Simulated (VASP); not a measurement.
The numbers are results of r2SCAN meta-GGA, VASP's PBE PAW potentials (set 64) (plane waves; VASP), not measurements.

The input files of a VASP run:

**KPOINTS**
```
Automatic mesh
0
Gamma
  11 11 11
```

### POSCAR
```
Pm
1
    0.0000000000     2.5841750000     2.5841750000
    2.5841750000     0.0000000000     2.5841750000
    2.5841750000     2.5841750000     0.0000000000
Pm
1
Direct
  0.0000000000   0.0000000000   0.0000000000
```

**INCAR**
```
# general
SYSTEM =Pm
PREC   =Accurate
ENCUT  =400
LREAL  =.False.
LASPH  =.True.

# electronic loop
EDIFF  =1E-6
NELM   =100
ALGO   =Normal
LMAXMIX=6
LMIXTAU=.True.

# smearing
ISMEAR =1
SIGMA  =0.1

# functional
METAGGA=R2SCAN

# ions
IBRION =2
NSW    =60
ISIF   =3
EDIFFG =-0.01

# output
LWAVE  =.False.
LCHARG =.False.
```

POTCAR, in this order: Pm_3 (PBE.64 set). Program: vasp_std.

The run wrote:

**OSZICAR**
```
       N       E                     dE             d eps       ncg     rms          rms(c)
DAV:   1    -0.101541307274E+02   -0.10154E+02   -0.46705E+03  1032   0.855E+02
DAV:   2    -0.319512554664E+02   -0.21797E+02   -0.21373E+02  1269   0.141E+02
DAV:   3    -0.324147613027E+02   -0.46351E+00   -0.45214E+00  1271   0.166E+01
DAV:   4    -0.324184407967E+02   -0.36795E-02   -0.36726E-02  1410   0.148E+00
DAV:   5    -0.324184600684E+02   -0.19272E-04   -0.19268E-04  1310   0.753E-02    0.185E+01
DAV:   6    -0.292419788771E+02    0.31765E+01   -0.55681E-01  1021   0.704E+00    0.101E+01
DAV:   7    -0.299319007782E+02   -0.68992E+00   -0.23062E-01  1019   0.519E+00    0.267E+00
DAV:   8    -0.293224520561E+02    0.60945E+00   -0.14187E-01  1029   0.343E+00    0.118E+00
DAV:   9    -0.294926005315E+02   -0.17015E+00   -0.14980E-01  1013   0.275E+00    0.151E-01
DAV:  10    -0.295210315737E+02   -0.28431E-01   -0.15843E-02  1079   0.110E+00    0.399E-01
DAV:  11    -0.295215881575E+02   -0.55658E-03   -0.76274E-04  1188   0.304E-01    0.294E-01
DAV:  12    -0.295217859144E+02   -0.19776E-03   -0.34115E-04  1084   0.202E-01    0.888E-02
DAV:  13    -0.295217116527E+02    0.74262E-04   -0.11578E-04  1101   0.120E-01    0.710E-02
DAV:  14    -0.295218909790E+02   -0.17933E-03   -0.14371E-04  1033   0.126E-01    0.553E-02
DAV:  15    -0.295217552803E+02    0.13570E-03   -0.10421E-04  1023   0.965E-02    0.145E-02
DAV:  16    -0.295217447589E+02    0.10521E-04   -0.35349E-05  1036   0.723E-02    0.413E-03
DAV:  17    -0.295217465581E+02   -0.17993E-05   -0.41770E-06  1053   0.203E-02    0.765E-03
DAV:  18    -0.295217450003E+02    0.15578E-05   -0.95786E-07   518   0.105E-02    0.489E-03
DAV:  19    -0.295217447963E+02    0.20399E-06   -0.12554E-06   943   0.125E-02
   1 F= -.29521745E+02 E0= -.29522145E+02  d E =-.295217E+02
       N       E                     dE             d eps       ncg     rms          rms(c)
DAV:   1    -0.295227497307E+02   -0.10047E-02   -0.25872E-02  1009   0.150E+00    0.162E-01
DAV:   2    -0.295219250486E+02    0.82468E-03   -0.12892E-03  1010   0.330E-01    0.735E-02
DAV:   3    -0.295217395225E+02    0.18553E-03   -0.98126E-04  1023   0.277E-01    0.798E-02
DAV:   4    -0.295217703526E+02   -0.30830E-04   -0.10195E-05  1046   0.399E-02    0.725E-02
DAV:   5    -0.295217399596E+02    0.30393E-04   -0.30397E-05  1013   0.618E-02    0.688E-03
DAV:   6    -0.295217843814E+02   -0.44422E-04   -0.59338E-05  1010   0.896E-02    0.233E-03
DAV:   7    -0.295217850806E+02   -0.69927E-06   -0.10921E-06   759   0.126E-02
   2 F= -.29521785E+02 E0= -.29522189E+02  d E =-.402843E-04
```

### OUTCAR
```
------------------------ aborting loop because EDIFF is reached ----------------------------------------
  FORCE on cell =-STRESS in cart. coord.  units (eV):
  Direction    XX          YY          ZZ          XY          YZ          ZX
  --------------------------------------------------------------------------------------
  Total       -0.0009421     -0.0009421     -0.0009421     -0.0000000     -0.0000000      0.0000000
  in kB       -0.0435620     -0.0435620     -0.0435620     -0.0000000     -0.0000000      0.0000000
  external PRESSURE =      -0.0435620 kB  Pullay stress =       0.0000000 kB
  volume of cell :       34.65
      direct lattice vectors                 reciprocal lattice vectors
     0.000000000  2.587579394  2.587579394    -0.193230786  0.193230786  0.193230786
     2.587579394  0.000000000  2.587579394     0.193230786 -0.193230786  0.193230786
     2.587579394  2.587579394  0.000000000     0.193230786  0.193230786 -0.193230786
 POSITION                                       TOTAL-FORCE (eV/Angst)
 -----------------------------------------------------------------------------------
      0.00000      2.58758      2.58758         0.000000     -0.000000      0.000000
 -----------------------------------------------------------------------------------
    total drift:                               -0.000000     -0.000000      0.000000
  FREE ENERGIE OF THE ION-ELECTRON SYSTEM (eV)
  ---------------------------------------------------
  free  energy   TOTEN  =       -29.5217850806 eV

  energy  without entropy=      -29.5229964192  energy(sigma->0) =      -29.52218886

 reached required accuracy - stopping structural energy minimisation
```
(Selected blocks of OUTCAR.)

CONTCAR:
```
Pm
   1.00000000000000
     0.0000000000000000    2.5875793939856768    2.5875793939856768
     2.5875793939856768    0.0000000000000000    2.5875793939856768
     2.5875793939856768    2.5875793939856768    0.0000000000000000
  Pm
     1
Direct
     1.0000000000000000    0.0000000000000000    0.0000000000000000
```

### OUTCAR
```
 val. band max:        3.1436221427   @ k =   0.3636   0.1818   0.0000

 cond. band min:       3.2243382215   @ k =  -0.2727   0.2727   0.0909


 Fermi energy:         3.1659849927

 k-point     1 :       0.0000    0.0000    0.0000
  band No.  band energies     occupation
      1     -37.6099      2.00000
      2     -16.9455      2.00000
      3     -16.9455      2.00000
      4     -16.9455      2.00000
      5      -1.1441      2.00000
      6       4.9155     -0.00000
      7       4.9155     -0.00000
      8       4.9155     -0.00000
      9       7.3243      0.00000

 k-point     2 :       0.0909    0.0000    0.0000
  band No.  band energies     occupation
      1     -37.6011      2.00000
      2     -17.0296      2.00000
      3     -16.9555      2.00000
      4     -16.9555      2.00000
      5      -0.9047      2.00000
      6       4.6579     -0.00000
      7       5.0271     -0.00000
      8       5.0271     -0.00000
      9       7.1856      0.00000

 k-point     3 :       0.1818    0.0000    0.0000
  band No.  band energies     occupation
      1     -37.5773      2.00000
      2     -17.2485      2.00000
      3     -16.9820      2.00000
      4     -16.9820      2.00000
      5      -0.2644      2.00000
      6       4.1548     -0.00000
      7       5.2218      0.00000
      8       5.2218      0.00000
      9       7.0366      0.00000

 k-point     4 :       0.2727    0.0000    0.0000
  band No.  band energies     occupation
      1     -37.5459      2.00000
      2     -17.5222      2.00000
      3     -17.0163      2.00000
      4     -17.0163      2.00000
      5       0.5151      2.00000
      6       3.8696     -0.00000
      7       5.1559     -0.00000
      8       5.1559     -0.00000
      9       7.4046      0.00000

 k-point     5 :       0.3636    0.0000    0.0000
  band No.  band energies     occupation
      1     -37.5168      2.00000
      2     -17.7625      2.00000
      3     -17.0475      2.00000
...
```

The 4f electrons are frozen in the core of the lanthanide potential, so 4f levels and their magnetism are missing. This crystal is a metal: the "val. band max" and "cond. band min" above are only the levels on the k-mesh next below and above the Fermi energy, not the edges of a gap.

The structure comes from a computed database's Pm entry (Fm-3m); how it stands against other phases isn't given here. This run relaxes it. Symmetry was kept, so distortions that lower it aren't found.
